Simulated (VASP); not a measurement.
Calculation: PBE GGA, VASP's PBE PAW potentials (set 64) (plane waves; VASP).

The input files of a VASP run:

**POSCAR**
```
HfO2(111) slab
1.0
  3.5867219486   0.0000000000   0.0000000000
 -1.7933609743   3.1061927382   0.0000000000
  0.0000000000   0.0000000000  29.6202668601
O Hf
10 5
Cartesian
  0.0000000000   0.0000000000   8.2208977252
  1.7933627677   1.0353965440  11.1494535096
 -0.0000017934   2.0707961942   9.6851756174
 -0.0000017934   2.0707961942  14.0780092941
  0.0000000000   0.0000000000  12.6137314018
  0.0000000000   0.0000000000  17.0065354583
  1.7933627677   1.0353965440  15.5422575660
  1.7933627677   1.0353965440  19.9350912427
 -0.0000017934   2.0707961942  18.4708133505
  0.0000000000   0.0000000000  21.3993691349
  1.7933627677   1.0353965440   8.9530514814
 -0.0000017934   2.0707961942  11.8815776456
  0.0000000000   0.0000000000  14.8101334300
  1.7933627677   1.0353965440  17.7386892145
 -0.0000017934   2.0707961942  20.6672153787
```

INCAR:
```
ALGO = Normal
DIPOL = 0.5 0.5 0.5
EDIFF = 1E-5
EDIFFG = -0.03
ENCUT = 450
GGA = PE
IBRION = 2
IDIPOL = 3
ISIF = 2
ISMEAR = 0
LASPH = .TRUE.
LCHARG = .FALSE.
LDIPOL = .TRUE.
LMAXMIX = 6
LREAL = .FALSE.
LWAVE = .TRUE.
NELM = 100
NELMIN = 4
NSW = 50
PREC = Normal
SIGMA = 0.05
SYSTEM = HfO2(111) slab
```

File KPOINTS:
```
Automatic
0
G
  7 7 1
```

POTCAR, in this order: O Hf_pv (PBE.64 set). Program: vasp_std.

Output

File OSZICAR:
```
...
DAV:   2    -0.101376369833E+03   -0.94439E+03   -0.91700E+03  1348   0.390E+02
DAV:   3    -0.177757064351E+03   -0.76381E+02   -0.75876E+02  1200   0.106E+02
DAV:   4    -0.179962335590E+03   -0.22053E+01   -0.22015E+01  1376   0.186E+01
DAV:   5    -0.180003861282E+03   -0.41526E-01   -0.41504E-01  1272   0.251E+00    0.105E+02
DAV:   6    -0.150619038046E+03    0.29385E+02   -0.15867E+02  1162   0.442E+01    0.925E+01
DAV:   7    -0.150130577540E+03    0.48846E+00   -0.90798E+00  1216   0.137E+01    0.556E+01
DAV:   8    -0.150063703838E+03    0.66874E-01   -0.12013E+00  1382   0.512E+00    0.101E+01
DAV:   9    -0.150004182664E+03    0.59521E-01   -0.22222E-01  1312   0.224E+00    0.316E+00
DAV:  10    -0.150001864379E+03    0.23183E-02   -0.24363E-02  1328   0.640E-01    0.501E-01
DAV:  11    -0.150001487509E+03    0.37687E-03   -0.37899E-03  1352   0.248E-01    0.165E-01
DAV:  12    -0.150001090016E+03    0.39749E-03   -0.96998E-04  1400   0.148E-01    0.143E-01
DAV:  13    -0.150001140680E+03   -0.50664E-04   -0.36192E-04  1320   0.641E-02    0.688E-02
DAV:  14    -0.150001521971E+03   -0.38129E-03   -0.28973E-04  1220   0.479E-02    0.344E-02
DAV:  15    -0.150002188442E+03   -0.66647E-03   -0.13809E-04  1208   0.397E-02    0.406E-02
DAV:  16    -0.150002411335E+03   -0.22289E-03   -0.25287E-05  1040   0.182E-02    0.148E-02
DAV:  17    -0.150002535687E+03   -0.12435E-03   -0.75318E-06   880   0.955E-03    0.239E-02
DAV:  18    -0.150002633462E+03   -0.97775E-04   -0.95008E-06   912   0.749E-03    0.860E-03
DAV:  19    -0.150002679833E+03   -0.46371E-04   -0.26552E-06   848   0.492E-03    0.721E-03
DAV:  20    -0.150002725859E+03   -0.46025E-04   -0.25846E-06   824   0.516E-03    0.165E-03
DAV:  21    -0.150002740841E+03   -0.14982E-04   -0.73883E-07   760   0.224E-03    0.278E-03
DAV:  22    -0.150002756582E+03   -0.15741E-04   -0.74321E-07   784   0.187E-03    0.129E-03
DAV:  23    -0.150002764580E+03   -0.79981E-05   -0.51638E-07   760   0.140E-03
   1 F= -.15000276E+03 E0= -.15000276E+03  d E =-.150003E+03
       N       E                     dE             d eps       ncg     rms          rms(c)
DAV:   1    -0.149971508482E+03    0.31248E-01   -0.35052E+01  1056   0.268E+01    0.515E+00
DAV:   2    -0.150071615013E+03   -0.10011E+00   -0.13823E+00  1294   0.508E+00    0.270E+00
DAV:   3    -0.150060586171E+03    0.11029E-01   -0.58170E-02  1408   0.140E+00    0.150E+00
DAV:   4    -0.150057457801E+03    0.31284E-02   -0.15037E-02  1344   0.591E-01    0.572E-01
DAV:   5    -0.150057176775E+03    0.28103E-03   -0.37757E-03  1376   0.291E-01    0.155E-01
DAV:   6    -0.150057487589E+03   -0.31081E-03   -0.77169E-04  1286   0.136E-01    0.767E-02
DAV:   7    -0.150057733720E+03   -0.24613E-03   -0.21110E-04  1192   0.626E-02    0.255E-02
DAV:   8    -0.150057869820E+03   -0.13610E-03   -0.50515E-05  1076   0.304E-02    0.178E-02
DAV:   9    -0.150058017004E+03   -0.14718E-03   -0.17786E-05   856   0.153E-02    0.104E-02
DAV:  10    -0.150058238118E+03   -0.22111E-03   -0.52033E-05   944   0.172E-02    0.562E-03
DAV:  11    -0.150058313006E+03   -0.74888E-04   -0.12777E-05   872   0.107E-02    0.390E-03
DAV:  12    -0.150058378783E+03   -0.65777E-04   -0.84251E-06   784   0.743E-03    0.356E-03
DAV:  13    -0.150058415206E+03   -0.36423E-04   -0.51564E-06   800   0.556E-03    0.253E-03
DAV:  14    -0.150058428753E+03   -0.13547E-04   -0.25181E-06   688   0.400E-03    0.161E-03
DAV:  15    -0.150058431878E+03   -0.31247E-05   -0.71338E-07   576   0.283E-03
   2 F= -.15005843E+03 E0= -.15005843E+03  d E =-.556673E-01
       N       E                     dE             d eps       ncg     rms          rms(c)
DAV:   1    -0.150060725725E+03   -0.22970E-02   -0.21890E+00  1056   0.646E+00    0.139E+00
DAV:   2    -0.150066533650E+03   -0.58079E-02   -0.80931E-02  1256   0.119E+00    0.701E-01
DAV:   3    -0.150065831932E+03    0.70172E-03   -0.34022E-03  1424   0.326E-01    0.397E-01
DAV:   4    -0.150065579471E+03    0.25246E-03   -0.98133E-04  1312   0.151E-01    0.131E-01
DAV:   5    -0.150065537499E+03    0.41972E-04   -0.23123E-04  1336   0.696E-02    0.348E-02
DAV:   6    -0.150065544148E+03   -0.66482E-05   -0.40033E-05  1112   0.300E-02
   3 F= -.15006554E+03 E0= -.15006554E+03  d E =-.627796E-01
       N       E                     dE             d eps       ncg     rms          rms(c)
DAV:   1    -0.150069925280E+03   -0.43878E-02   -0.68612E+00  1072   0.108E+01    0.171E+00
DAV:   2    -0.150078615231E+03   -0.86900E-02   -0.12294E-01  1216   0.154E+00    0.131E+00
DAV:   3    -0.150077243952E+03    0.13713E-02   -0.63708E-03  1384   0.506E-01    0.702E-01
DAV:   4    -0.150076942958E+03    0.30099E-03   -0.25206E-03  1320   0.276E-01    0.169E-01
DAV:   5    -0.150076929665E+03    0.13293E-04   -0.97039E-04  1400   0.167E-01    0.708E-02
DAV:   6    -0.150076925567E+03    0.40984E-05   -0.12572E-04  1224   0.500E-02    0.543E-02
DAV:   7    -0.150076923150E+03    0.24166E-05   -0.18563E-05   776   0.259E-02
   4 F= -.15007692E+03 E0= -.15007692E+03  d E =-.113790E-01
       N       E                     dE             d eps       ncg     rms          rms(c)
DAV:   1    -0.150076927853E+03   -0.22858E-05   -0.97937E-04  1136   0.129E-01    0.244E-02
DAV:   2    -0.150076930340E+03   -0.24877E-05   -0.15032E-05   736   0.173E-02    0.167E-02
DAV:   3    -0.150076931994E+03   -0.16534E-05   -0.16845E-06   574   0.823E-03    0.613E-03
DAV:   4    -0.150076933565E+03   -0.15718E-05   -0.72891E-07   576   0.399E-03
   5 F= -.15007693E+03 E0= -.15007693E+03  d E =-.113894E-01
       N       E                     dE             d eps       ncg     rms          rms(c)
DAV:   1    -0.150076897663E+03    0.34330E-04   -0.50296E-01  1056   0.323E+00    0.577E-01
DAV:   2    -0.150077278137E+03   -0.38047E-03   -0.13231E-02  1264   0.664E-01    0.377E-01
DAV:   3    -0.150077089948E+03    0.18819E-03   -0.18767E-03  1400   0.329E-01    0.172E-01
DAV:   4    -0.150077052730E+03    0.37219E-04   -0.57358E-04  1296   0.130E-01    0.964E-02
DAV:   5    -0.150077043723E+03    0.90072E-05   -0.10225E-04  1424   0.674E-02    0.550E-02
DAV:   6    -0.150077039316E+03    0.44068E-05   -0.20890E-05   976   0.349E-02
   6 F= -.15007704E+03 E0= -.15007704E+03  d E =-.105750E-03
       N       E                     dE             d eps       ncg     rms          rms(c)
DAV:   1    -0.150077444114E+03   -0.40039E-03   -0.11115E-01  1056   0.152E+00    0.276E-01
DAV:   2    -0.150077532075E+03   -0.87962E-04   -0.29511E-03  1248   0.309E-01    0.178E-01
DAV:   3    -0.150077489861E+03    0.42214E-04   -0.40525E-04  1400   0.154E-01    0.784E-02
DAV:   4    -0.150077482483E+03    0.73789E-05   -0.12469E-04  1312   0.608E-02    0.440E-02
DAV:   5    -0.150077480129E+03    0.23535E-05   -0.15424E-05   864   0.291E-02
   7 F= -.15007748E+03 E0= -.15007748E+03  d E =-.546564E-03
       N       E                     dE             d eps       ncg     rms          rms(c)
DAV:   1    -0.150077478534E+03    0.39489E-05   -0.11853E-04  1064   0.554E-02    0.139E-02
DAV:   2    -0.150077478607E+03   -0.73416E-07   -0.70631E-06   728   0.146E-02    0.707E-03
DAV:   3    -0.150077478584E+03    0.23569E-07   -0.30117E-06   576   0.866E-03    0.373E-03
DAV:   4    -0.150077478595E+03   -0.11321E-07   -0.58018E-07   576   0.438E-03
   8 F= -.15007748E+03 E0= -.15007748E+03  d E =-.545029E-03
       N       E                     dE             d eps       ncg     rms          rms(c)
DAV:   1    -0.150077551471E+03   -0.72887E-04   -0.51238E-02  1080   0.983E-01    0.124E-01
DAV:   2    -0.150077655446E+03   -0.10398E-03   -0.11397E-03  1112   0.141E-01    0.786E-02
DAV:   3    -0.150077647790E+03    0.76564E-05   -0.31449E-05  1004   0.318E-02    0.473E-02
DAV:   4    -0.150077646095E+03    0.16945E-05   -0.18037E-05   720   0.212E-02
   9 F= -.15007765E+03 E0= -.15007765E+03  d E =-.167500E-03
```

### OUTCAR
```
------------------------ aborting loop because EDIFF is reached ----------------------------------------
  FORCE on cell =-STRESS in cart. coord.  units (eV):
  Direction    XX          YY          ZZ          XY          YZ          ZX
  --------------------------------------------------------------------------------------
  Total       -9.4031540     -9.4031565     -1.8897061      0.0000000      0.0000000      0.0000000
  in kB      -45.6529719    -45.6529841     -9.1746557      0.0000000      0.0000000      0.0000000
  external PRESSURE =     -33.4935372 kB  Pullay stress =       0.0000000 kB
  volume of cell :      330.00
      direct lattice vectors                 reciprocal lattice vectors
     3.586721949  0.000000000  0.000000000     0.278806112  0.160968762  0.000000000
    -1.793360974  3.106192738  0.000000000     0.000000000  0.321937524  0.000000000
     0.000000000  0.000000000 29.620266860     0.000000000  0.000000000  0.033760668
 POSITION                                       TOTAL-FORCE (eV/Angst)
 -----------------------------------------------------------------------------------
      3.58672      0.00000      8.19455         0.000000      0.000000      0.022040
      1.79336      1.03540     11.12800         0.000000      0.000000     -0.001737
     -0.00000      2.07080      9.71916        -0.000000      0.000000      0.001416
     -0.00000      2.07080     14.07797         0.000000      0.000000     -0.001550
      1.79336      3.10619     12.60285         0.000000      0.000000     -0.004638
      3.58672      0.00000     17.01742         0.000000     -0.000000      0.004638
      1.79336      1.03540     15.54230        -0.000000      0.000000      0.001550
      1.79336      1.03540     19.90111         0.000000     -0.000000     -0.001416
     -0.00000      2.07080     18.49227        -0.000000      0.000000      0.001737
      3.58672      0.00000     21.42572        -0.000000     -0.000000     -0.022040
      1.79336      1.03540      8.98677         0.000000     -0.000000      0.011176
     -0.00000      2.07080     11.86889        -0.000000      0.000000     -0.012515
      3.58672      0.00000     14.81013         0.000000      0.000000     -0.000000
      1.79336      1.03540     17.75138         0.000000     -0.000000      0.012515
     -0.00000      2.07080     20.63350        -0.000000      0.000000     -0.011176
 -----------------------------------------------------------------------------------
    total drift:                                0.000000      0.000000      0.000000
  FREE ENERGIE OF THE ION-ELECTRON SYSTEM (eV)
  ---------------------------------------------------
  free  energy   TOTEN  =      -150.0776460951 eV

  energy  without entropy=     -150.0776460951  energy(sigma->0) =     -150.07764610

 reached required accuracy - stopping structural energy minimisation
```
(Selected blocks of OUTCAR.)

### CONTCAR
```
HfO2(111) slab
   1.00000000000000
     3.5867219486000002    0.0000000000000000    0.0000000000000000
    -1.7933609743000001    3.1061927381999999    0.0000000000000000
     0.0000000000000000    0.0000000000000000   29.6202668600999992
  O               Hf
    10     5
Direct
     1.0000000000000000    0.0000000000000000    0.2766534884353789
     0.6666669999999968    0.3333330000000032    0.3756886135081686
     0.3333330000000032    0.6666669999999968    0.3281252294904071
     0.3333330000000032    0.6666669999999968    0.4752815978034724
     1.0000000000000000    1.0000000000000000    0.4254804867890179
     1.0000000000000000    0.0000000000000000    0.5745195132109822
     0.6666669999999968    0.3333330000000032    0.5247184021965274
     0.6666669999999968    0.3333330000000032    0.6718747705095929
     0.3333330000000032    0.6666669999999968    0.6243113864918313
     1.0000000000000000    0.0000000000000000    0.7233465115646210
     0.6666669999999968    0.3333330000000032    0.3033992413226563
     0.3333330000000032    0.6666669999999968    0.4007017059675440
     1.0000000000000000    0.0000000000000000    0.5000000000000000
     0.6666669999999968    0.3333330000000032    0.5992982940324560
     0.3333330000000032    0.6666669999999968    0.6966007586773438
```

At this cut-off the stress carries a Pulay error, which pulls relaxed volumes low.

The cell is a thin slab with vacuum, built from HfO2 (fluorite, the high-temperature cubic form, which is unstable at 0 K; the monoclinic form is the stable one): (111) face.
